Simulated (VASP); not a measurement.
# Cs2AgBiBr6: what each functional gives, and what it costs, part 4 of 6

Aim: compute the gap of Cs2AgBiBr6 from the cheapest level upwards and hold each value against experiment. The start is a computed cell from the Materials Project.

VASP 6.6.1, plane waves and PAW; the level of theory is named at each step.

Still holding for the runs below: Spin-orbit coupling is off here; with elements this heavy it splits and shifts levels by tenths of an eV or more.

So far, least gap on mesh and path (eV): step 2 (bands, level LDA, k 2×2×2) 1.14; step 3 (bands, level PBEsol, k 2×2×2) 1.21; step 4 (bands, level PBE, k 2×2×2) 1.31; step 5 (bands, level r2SCAN, k 2×2×2) 1.70.

## (7) Bands with BLYP, k 2×2×2

This step: BLYP; plane waves and PAW (Cs_sv, Ag, Bi_d, Br) (VASP 6.6.1).

BLYP comes from molecular chemistry and underbinds dense solids.

INCAR reads:

```
SYSTEM = Cs2AgBiBr6
PREC = Accurate
ENCUT = 400
EDIFF = 1E-06
NELM = 100
ISMEAR = 0
SIGMA = 0.02
LREAL = .FALSE.
ALGO = Normal
GGA = B5
ALDAX = 1
AGGAX = 1
AGGAC = 1
ALDAC = 0
NBANDS = 67
LASPH = .TRUE.
LORBIT = 11
LWAVE = .FALSE.
LCHARG = .FALSE.
NCORE = 8
```

POSCAR reads:

```
Cs2AgBiBr6
1.0
    0.0000000000      5.7441480000      5.7441480000
    5.7441480000      0.0000000000      5.7441480000
    5.7441480000      5.7441480000      0.0000000000
Cs Ag Bi Br
2 1 1 6
Direct
    0.7500000000      0.7500000000      0.7500000000
    0.2500000000      0.2500000000      0.2500000000
    0.5000000000      0.5000000000      0.5000000000
    0.0000000000      0.0000000000      0.0000000000
    0.7491940000      0.2508060000      0.2508060000
    0.2508060000      0.2508060000      0.7491940000
    0.2508060000      0.7491940000      0.7491940000
    0.2508060000      0.7491940000      0.2508060000
    0.7491940000      0.2508060000      0.7491940000
    0.7491940000      0.7491940000      0.2508060000
```

KPOINTS reads:

```
Automatic mesh
0
Gamma
2 2 2
0 0 0
```

KPOINTS_OPT reads:

```
Line mode
12
Line-mode
Reciprocal
  0.00000000   0.00000000   0.00000000 GAMMA
  0.50000000   0.00000000   0.50000000 X

  0.50000000   0.00000000   0.50000000 X
  0.50000000   0.25000000   0.75000000 W

  0.50000000   0.25000000   0.75000000 W
  0.37500000   0.37500000   0.75000000 K

  0.37500000   0.37500000   0.75000000 K
  0.00000000   0.00000000   0.00000000 GAMMA

  0.00000000   0.00000000   0.00000000 GAMMA
  0.50000000   0.50000000   0.50000000 L

  0.50000000   0.50000000   0.50000000 L
  0.62500000   0.25000000   0.62500000 U

  0.62500000   0.25000000   0.62500000 U
  0.50000000   0.25000000   0.75000000 W

  0.50000000   0.25000000   0.75000000 W
  0.50000000   0.50000000   0.50000000 L

  0.50000000   0.50000000   0.50000000 L
  0.37500000   0.37500000   0.75000000 K

  0.62500000   0.25000000   0.62500000 U
  0.50000000   0.00000000   0.50000000 X
```

PAW data sets: Cs_sv, Ag, Bi_d and Br (PBE family, release 64).

Launch:

```console
mpirun -np 8 vasp_std
```

What it wrote:

```text
[banner, memory and clock lines left out]
running    8 mpi-ranks, on    1 nodes
[...]
[... a notice as in an earlier step ...]

 [... a notice as in an earlier step ...]

 LDA part: xc-table for (Slater(with rela. corr.)+VWN5), standard interpolation
 POSCAR, INCAR and KPOINTS ok, starting setup
[...]
entering main loop
       N       E                     dE             d eps       ncg     rms          rms(c)
DAV:   1     0.609811736342E+03    0.60981E+03   -0.30914E+04   410   0.908E+02
DAV:   2     0.366116810661E+02   -0.57320E+03   -0.54966E+03   491   0.231E+02
DAV:   3    -0.264324119729E+02   -0.63044E+02   -0.62563E+02   489   0.886E+01
DAV:   4    -0.281053108536E+02   -0.16729E+01   -0.16697E+01   484   0.177E+01
[...]
DAV:  12    -0.262724714572E+02    0.16370E-04   -0.58154E-05   513   0.359E-02    0.108E-02
DAV:  13    -0.262724730332E+02   -0.15760E-05   -0.11840E-05   460   0.112E-02    0.358E-03
DAV:  14    -0.262724734583E+02   -0.42513E-06   -0.10493E-06   337   0.385E-03
   1 F= -.26272473E+02 E0= -.26272473E+02  d E =-.230347E-25
 Start KPOINTS_OPT (optional k-point list driver)
k-point batch [1-3\120]
       N       E                     dE             ncg
DAV:   1     0.105129105833E+03   -0.42130E+03      426
DAV:   2    -0.158166365427E+04   -0.16868E+04      472
DAV:   3    -0.176852542080E+04   -0.18686E+03      468
DAV:   4    -0.177344699079E+04   -0.49216E+01      468
DAV:   5    -0.177359478820E+04   -0.14780E+00      593
DAV:   6    -0.177359648046E+04   -0.16923E-02      468
DAV:   7    -0.177359658439E+04   -0.10393E-03      628
DAV:   8    -0.177359658485E+04   -0.46461E-06      380
[...]
k-point batch [118-120\120]
       N       E                     dE             ncg
DAV:   1     0.102129114285E+03   -0.40339E+04      426
DAV:   2    -0.159328264611E+04   -0.16954E+04      491
DAV:   3    -0.177729264734E+04   -0.18401E+03      492
DAV:   4    -0.178217843958E+04   -0.48858E+01      508
DAV:   5    -0.178231664669E+04   -0.13821E+00      564
DAV:   6    -0.178231891866E+04   -0.22720E-02      548
DAV:   7    -0.178231900054E+04   -0.81873E-04      580
DAV:   8    -0.178231900111E+04   -0.57056E-06      484
```

Elapsed: 2.7 min, on 8 MPI ranks of Intel Xeon 6975P-C (Granite Rapids), shared host; peak memory 1.4 GiB.

Parts of OUTCAR (step 7):

```text
  Total        4.0585496      4.0585496      4.0585496      0.0000000      0.0000000      0.0000000
  in kB       17.1543622     17.1543622     17.1543622      0.0000000      0.0000000      0.0000000
  external PRESSURE =      17.1543622 kB  Pullay stress =       0.0000000 kB

 POSITION                                       TOTAL-FORCE (eV/Angst)
 -----------------------------------------------------------------------------------
      8.61622      8.61622      8.61622        -0.000000     -0.000000     -0.000000
      2.87207      2.87207      2.87207        -0.000000     -0.000000      0.000000
      5.74415      5.74415      5.74415        -0.000000     -0.000000     -0.000000
      0.00000      0.00000      0.00000        -0.000000     -0.000000     -0.000000
      2.88133      5.74415      5.74415         0.050235     -0.000000      0.000000
      5.74415      5.74415      2.88133        -0.000000     -0.000000      0.050235
      8.60696      5.74415      5.74415        -0.050235     -0.000000      0.000000
      5.74415      2.88133      5.74415        -0.000000      0.050235      0.000000
      5.74415      8.60696      5.74415        -0.000000     -0.050235      0.000000
      5.74415      5.74415      8.60696        -0.000000     -0.000000     -0.050235
 -----------------------------------------------------------------------------------
    total drift:                               -0.000000     -0.000000     -0.000000

  FREE ENERGIE OF THE ION-ELECTRON SYSTEM (eV)
  ---------------------------------------------------
  free  energy   TOTEN  =       -26.2724734583 eV

  energy  without entropy=      -26.2724734583  energy(sigma->0) =      -26.27247346

[... 2 parts as in an earlier step ...]

[... 1 further part left out ...]
[key lines of the parts left out:]
E-fermi :   1.2359
```

The electronic bands at the labelled points (eV, zero at the valence-band top; v1 is the highest filled band, c1 the lowest empty one):

```csv
point,v4,v3,v2,v1,c1,c2,c3,c4
Γ,-0.96,-0.96,-0.55,-0.55,2.36,2.36,2.36,3.74
0.55 of the way,-1.25,-0.97,-0.78,-0.55,2.61,2.61,2.67,4.57
X,-1.30,-0.98,-0.55,0.00,2.77,2.77,3.07,4.22
0.55 of the way,-1.28,-1.05,-0.80,-0.06,2.64,2.83,3.03,4.69
W,-1.18,-1.18,-1.07,-0.08,2.57,2.93,2.93,5.05
0.55 of the way,-1.25,-1.13,-0.94,-0.14,2.39,2.98,3.09,4.97
K,-1.27,-1.12,-0.84,-0.18,2.30,3.00,3.19,4.91
0.45 of the way,-1.21,-1.08,-1.05,-0.80,2.00,2.67,3.38,4.65
Γ,-0.96,-0.96,-0.55,-0.55,2.36,2.36,2.36,3.74
0.45 of the way,-1.19,-1.03,-0.85,-0.85,1.90,2.87,2.87,4.21
L,-1.23,-1.22,-1.04,-1.04,1.33,3.53,3.53,5.07
0.45 of the way,-1.24,-1.23,-0.99,-0.65,1.63,3.33,3.46,5.27
U,-1.27,-1.12,-0.84,-0.18,2.30,3.00,3.19,4.91
0.55 of the way,-1.24,-1.14,-0.97,-0.12,2.43,2.98,3.06,4.99
W,-1.18,-1.18,-1.07,-0.08,2.57,2.93,2.93,5.05
0.55 of the way,-1.24,-1.20,-1.02,-0.55,1.73,3.28,3.42,5.33
L,-1.23,-1.22,-1.04,-1.04,1.33,3.53,3.53,5.07
0.55 of the way,-1.23,-1.23,-0.97,-0.55,1.75,3.26,3.43,5.34
K,-1.27,-1.12,-0.84,-0.18,2.30,3.00,3.19,4.91
jump to U,-1.27,-1.12,-0.84,-0.18,2.30,3.00,3.19,4.91
0.45 of the way,-1.29,-1.02,-0.67,-0.05,2.58,2.92,3.05,4.49
X,-1.30,-0.98,-0.55,0.00,2.77,2.77,3.07,4.22
```

Of the projections kept (Cs, Ag, Bi, Br), the largest for each band there; the rest of the weight can lie on other orbitals:

```csv
point,v4,v3,v2,v1,c1,c2,c3,c4
Γ,Br 1.00,Br 1.00,Br 0.53,Br 0.53,Bi 0.58,Bi 0.58,Bi 0.58,Br 0.54
X,Br 0.68,Br 1.00,Br 0.53,Br 0.58,Bi 0.58,Bi 0.58,Bi 0.58,Ag 0.55
W,Br 0.96,Br 0.96,Br 0.55,Br 0.58,Bi 0.39,Bi 0.58,Bi 0.58,Br 0.45
K,Br 0.79,Br 0.93,Br 0.59,Br 0.58,Bi 0.45,Bi 0.58,Bi 0.53,Br 0.44
Γ,Br 1.00,Br 1.00,Br 0.53,Br 0.53,Bi 0.58,Bi 0.58,Bi 0.58,Br 0.54
L,Br 1.00,Br 0.83,Br 0.72,Br 0.72,Bi 0.51,Bi 0.50,Bi 0.50,Br 0.50
```

The gap is 1.33 eV, indirect, from X to L. Against LDA that is +0.19 eV; this run took 1.7 times the core time.

## (8) Bands with AM05, k 2×2×2

This step: AM05; plane waves and PAW (Cs_sv, Ag, Bi_d, Br) (VASP 6.6.1).

AM05 is built from the electron gas and the surface model, and does well on lattice constants.

Changes to INCAR since step 7:

```diff
@@ -9,7 +9,3 @@
 ALGO = Normal
-GGA = B5
-ALDAX = 1
-AGGAX = 1
-AGGAC = 1
-ALDAC = 0
+GGA = AM
 NBANDS = 67
```

POSCAR is that of step 7.

KPOINTS is that of step 7.

KPOINTS_OPT is that of step 7.

Launch:

```console
mpirun -np 8 vasp_std
```

What it wrote:

```text
[... set-up lines as in an earlier step ...]
 entering main loop
       N       E                     dE             d eps       ncg     rms          rms(c)
DAV:   1     0.603751586009E+03    0.60375E+03   -0.30902E+04   410   0.909E+02
DAV:   2     0.334251912025E+02   -0.57033E+03   -0.54655E+03   491   0.230E+02
DAV:   3    -0.292292145869E+02   -0.62654E+02   -0.62172E+02   481   0.883E+01
DAV:   4    -0.308702595848E+02   -0.16410E+01   -0.16376E+01   500   0.174E+01
[...]
DAV:  13    -0.294600868830E+02   -0.94919E-05   -0.20791E-05   460   0.143E-02    0.530E-03
DAV:  14    -0.294600881065E+02   -0.12235E-05   -0.20375E-06   393   0.519E-03    0.167E-03
DAV:  15    -0.294600883786E+02   -0.27214E-06   -0.35812E-07   316   0.234E-03
   1 F= -.29460088E+02 E0= -.29460088E+02  d E =-.778195E-15
 Start KPOINTS_OPT (optional k-point list driver)
k-point batch [1-3\120]
       N       E                     dE             ncg
DAV:   1     0.808448897061E+01   -0.51834E+03      426
DAV:   2    -0.167657335994E+04   -0.16847E+04      472
DAV:   3    -0.186305545142E+04   -0.18648E+03      468
DAV:   4    -0.186793337375E+04   -0.48779E+01      473
DAV:   5    -0.186807298133E+04   -0.13961E+00      572
DAV:   6    -0.186807577652E+04   -0.27952E-02      492
DAV:   7    -0.186807591855E+04   -0.14204E-03      612
DAV:   8    -0.186807591917E+04   -0.61156E-06      412
[...]
k-point batch [118-120\120]
       N       E                     dE             ncg
DAV:   1     0.544158471457E+01   -0.41306E+04      426
DAV:   2    -0.168814342883E+04   -0.16936E+04      491
DAV:   3    -0.187183962997E+04   -0.18370E+03      484
DAV:   4    -0.187669301222E+04   -0.48534E+01      508
DAV:   5    -0.187681763594E+04   -0.12462E+00      564
DAV:   6    -0.187681966058E+04   -0.20246E-02      540
DAV:   7    -0.187681974658E+04   -0.86002E-04      588
DAV:   8    -0.187681974701E+04   -0.43131E-06      468
```

Run time: 2.6 min. Hardware: 8 MPI ranks; peak memory 1.5 GiB; 21 min of CPU time.

From OUTCAR (step 8):

```text
  Total       -1.7119827     -1.7119827     -1.7119827      0.0000000      0.0000000      0.0000000
  in kB       -7.2360755     -7.2360755     -7.2360755      0.0000000      0.0000000      0.0000000
  external PRESSURE =      -7.2360755 kB  Pullay stress =       0.0000000 kB

 POSITION                                       TOTAL-FORCE (eV/Angst)
 -----------------------------------------------------------------------------------
      8.61622      8.61622      8.61622         0.000000     -0.000000      0.000000
      2.87207      2.87207      2.87207        -0.000000     -0.000000      0.000000
      5.74415      5.74415      5.74415         0.000000      0.000000      0.000000
      0.00000      0.00000      0.00000         0.000000     -0.000000      0.000000
      2.88133      5.74415      5.74415        -0.040238      0.000000      0.000000
      5.74415      5.74415      2.88133         0.000000      0.000000     -0.040238
      8.60696      5.74415      5.74415         0.040238      0.000000      0.000000
      5.74415      2.88133      5.74415         0.000000     -0.040238      0.000000
      5.74415      8.60696      5.74415         0.000000      0.040238      0.000000
      5.74415      5.74415      8.60696         0.000000      0.000000      0.040238
 -----------------------------------------------------------------------------------
    total drift:                                0.000000      0.000000      0.000000

  FREE ENERGIE OF THE ION-ELECTRON SYSTEM (eV)
  ---------------------------------------------------
  free  energy   TOTEN  =       -29.4600883786 eV

  energy  without entropy=      -29.4600883786  energy(sigma->0) =      -29.46008838

[... 2 parts as in an earlier step ...]

[... 1 further part left out ...]
[key lines of the parts left out:]
E-fermi :   0.8407
```

The electronic bands at the labelled points (eV, zero at the valence-band top; v1 is the highest filled band, c1 the lowest empty one):

```csv
point,v4,v3,v2,v1,c1,c2,c3,c4
Γ,-0.96,-0.96,-0.56,-0.56,2.30,2.30,2.30,3.74
0.55 of the way,-1.25,-0.97,-0.80,-0.56,2.56,2.56,2.63,4.58
X,-1.30,-0.97,-0.56,0.00,2.72,2.72,3.04,4.18
0.55 of the way,-1.28,-1.04,-0.81,-0.06,2.59,2.78,2.99,4.66
W,-1.18,-1.18,-1.08,-0.09,2.53,2.89,2.89,5.04
0.55 of the way,-1.25,-1.13,-0.95,-0.14,2.34,2.94,3.06,4.95
K,-1.27,-1.12,-0.85,-0.18,2.25,2.96,3.16,4.88
0.45 of the way,-1.21,-1.08,-1.05,-0.81,1.94,2.61,3.36,4.67
Γ,-0.96,-0.96,-0.56,-0.56,2.30,2.30,2.30,3.74
0.45 of the way,-1.19,-1.03,-0.86,-0.86,1.83,2.82,2.82,4.23
L,-1.24,-1.23,-1.04,-1.04,1.26,3.51,3.51,5.09
0.45 of the way,-1.23,-1.22,-1.00,-0.66,1.57,3.31,3.44,5.29
U,-1.27,-1.12,-0.85,-0.18,2.25,2.96,3.16,4.88
0.55 of the way,-1.24,-1.14,-0.98,-0.12,2.38,2.94,3.02,4.97
W,-1.18,-1.18,-1.08,-0.09,2.53,2.89,2.89,5.04
0.55 of the way,-1.23,-1.20,-1.03,-0.56,1.67,3.26,3.40,5.35
L,-1.24,-1.23,-1.04,-1.04,1.26,3.51,3.51,5.09
0.55 of the way,-1.23,-1.23,-0.98,-0.56,1.69,3.23,3.41,5.36
K,-1.27,-1.12,-0.85,-0.18,2.25,2.96,3.16,4.88
jump to U,-1.27,-1.12,-0.85,-0.18,2.25,2.96,3.16,4.88
0.45 of the way,-1.29,-1.01,-0.68,-0.05,2.53,2.88,3.02,4.45
X,-1.30,-0.97,-0.56,0.00,2.72,2.72,3.04,4.18
```

Of the projections kept (Cs, Ag, Bi, Br), the largest for each band there; the rest of the weight can lie on other orbitals:

```csv
point,v4,v3,v2,v1,c1,c2,c3,c4
Γ,Br 1.00,Br 1.00,Br 0.53,Br 0.53,Bi 0.57,Bi 0.57,Bi 0.57,Br 0.53
X,Br 0.67,Br 1.00,Br 0.53,Br 0.57,Bi 0.57,Bi 0.57,Bi 0.57,Ag 0.54
W,Br 0.96,Br 0.96,Br 0.55,Br 0.57,Br 0.39,Bi 0.57,Bi 0.57,Br 0.46
K,Br 0.79,Br 0.92,Br 0.59,Br 0.57,Bi 0.44,Bi 0.57,Bi 0.52,Br 0.44
Γ,Br 1.00,Br 1.00,Br 0.53,Br 0.53,Bi 0.57,Bi 0.57,Bi 0.57,Br 0.53
L,Br 0.99,Br 1.00,Br 0.72,Br 0.72,Bi 0.50,Bi 0.48,Bi 0.48,Br 0.50
```

The gap is 1.26 eV, indirect, from X to L. Against LDA that is +0.12 eV; this run took 1.7 times the core time.

## (9) Starting orbitals for the hybrid

This step: PBE; plane waves and PAW (Cs_sv, Ag, Bi_d, Br) (VASP 6.6.1).

A hybrid converges badly from random orbitals, so a cheap semilocal run writes a WAVECAR on the same mesh first.

INCAR reads:

```
SYSTEM = Cs2AgBiBr6
PREC = Accurate
ENCUT = 400
EDIFF = 1E-05
NELM = 100
ISMEAR = 0
SIGMA = 0.02
LREAL = .FALSE.
ALGO = Normal
GGA = PE
NBANDS = 53
LASPH = .TRUE.
LORBIT = 11
LWAVE = .TRUE.
LCHARG = .FALSE.
NCORE = 8
```

POSCAR is that of step 8.

KPOINTS is that of step 8.

Launch:

```console
mpirun -np 8 vasp_std
```

What it wrote:

```text
[... set-up lines as in an earlier step ...]
 entering main loop
       N       E                     dE             d eps       ncg     rms          rms(c)
DAV:   1     0.633465337299E+03    0.63347E+03   -0.32202E+04   334   0.115E+03
DAV:   2     0.355621208525E+02   -0.59790E+03   -0.58101E+03   392   0.266E+02
DAV:   3    -0.290756286986E+02   -0.64638E+02   -0.64301E+02   380   0.105E+02
DAV:   4    -0.309060640694E+02   -0.18304E+01   -0.18257E+01   380   0.221E+01
DAV:   5    -0.309624221560E+02   -0.56358E-01   -0.56338E-01   436   0.335E+00    0.708E+00
DAV:   6    -0.295268378644E+02    0.14356E+01   -0.25251E+00   415   0.843E+00    0.473E+00
DAV:   7    -0.294328057852E+02    0.94032E-01   -0.11477E+00   372   0.383E+00    0.224E+00
DAV:   8    -0.294418128525E+02   -0.90071E-02   -0.11441E-01   367   0.168E+00    0.502E-01
DAV:   9    -0.294431287961E+02   -0.13159E-02   -0.11569E-02   420   0.613E-01    0.138E-01
DAV:  10    -0.294440384047E+02   -0.90961E-03   -0.20423E-03   351   0.174E-01    0.937E-02
DAV:  11    -0.294443774227E+02   -0.33902E-03   -0.39997E-04   380   0.869E-02    0.179E-02
DAV:  12    -0.294443899582E+02   -0.12535E-04   -0.39091E-05   383   0.292E-02    0.114E-02
DAV:  13    -0.294443968728E+02   -0.69146E-05   -0.26888E-05   276   0.182E-02
   1 F= -.29444397E+02 E0= -.29444397E+02  d E =-.124338E-25
 writing wavefunctions
```

Elapsed: 9.6 s, on 8 MPI ranks; peak memory 1.3 GiB.

OUTCAR, selected parts (step 9):

```text
   k-points           NKPTS =      3   k-points in BZ     NKDIM =      3   number of bands    NBANDS=     53

   NELECT =      86.0000    total number of electrons

 E-fermi :   0.9117

 k-point     1 :       0.0000    0.0000    0.0000
  band No.  band energies     occupation
    ...
     39      -0.2097      2.00000
     40      -0.2097      2.00000
     41      -0.2097      2.00000
     42       0.2055      2.00000
     43       0.2055      2.00000
     44       3.0983      0.00000
     45       3.0983      0.00000
     46       3.0983      0.00000
     47       4.4617      0.00000
     48       5.5738      0.00000
    ...

  Total        0.2766176      0.2766176      0.2766176      0.0000000      0.0000000      0.0000000
  in kB        1.1691858      1.1691858      1.1691858      0.0000000      0.0000000      0.0000000
  external PRESSURE =       1.1691858 kB  Pullay stress =       0.0000000 kB

 POSITION                                       TOTAL-FORCE (eV/Angst)
 -----------------------------------------------------------------------------------
      8.61622      8.61622      8.61622        -0.000000      0.000000     -0.000000
      2.87207      2.87207      2.87207         0.000000      0.000000      0.000000
      5.74415      5.74415      5.74415        -0.000000      0.000000      0.000000
      0.00000      0.00000      0.00000        -0.000000      0.000000      0.000000
      2.88133      5.74415      5.74415        -0.013231      0.000000      0.000000
      5.74415      5.74415      2.88133        -0.000000      0.000000     -0.013231
      8.60696      5.74415      5.74415         0.013231      0.000000      0.000000
      5.74415      2.88133      5.74415        -0.000000     -0.013231      0.000000
      5.74415      8.60696      5.74415        -0.000000      0.013231      0.000000
      5.74415      5.74415      8.60696        -0.000000      0.000000      0.013231
 -----------------------------------------------------------------------------------
    total drift:                                0.000000      0.000000      0.000000

  FREE ENERGIE OF THE ION-ELECTRON SYSTEM (eV)
  ---------------------------------------------------
  free  energy   TOTEN  =       -29.4443968728 eV

  energy  without entropy=      -29.4443968728  energy(sigma->0) =      -29.44439687

[... 7 parts as in an earlier step ...]

[... 6 further parts left out ...]
```

The gap is read on the k-mesh alone, so it is an upper bound where the band edges lie off the mesh.

A gap read on the k-mesh alone can miss the band edges.

This step gave:

* SCF cycles: 13
* bands: 53
* free energy (TOTEN): -29.44 eV
* Fermi energy: 0.9117 eV
* pressure: 0.1169 GPa
* least direct gap at k: 0.5, 0, 0
* gap on the k-mesh: 1.311 eV
* least direct gap on the k-mesh: 2.360 eV

(Part 4 of 6 ends here.)

[Lines on the potential files, build, host, timing and source positions are cut from VASP's logs without a mark.]

[Logs are printed without paths, hosts, clocks, repeated set-up lines and the standing remarks that a program may print on its own settings, such as how far it seeks lower states.]

[Hosts, paths, dates, database ids (printed as entryN), source tags and the programs' standing remarks are cut or masked in the printed files.]

[A measured line is paired with the nearest computed mode of its activity, which favours agreement.]

[In band tables of VASP the shares of atoms and orbitals are scaled to a sum of 1 inside the atoms' spheres.]
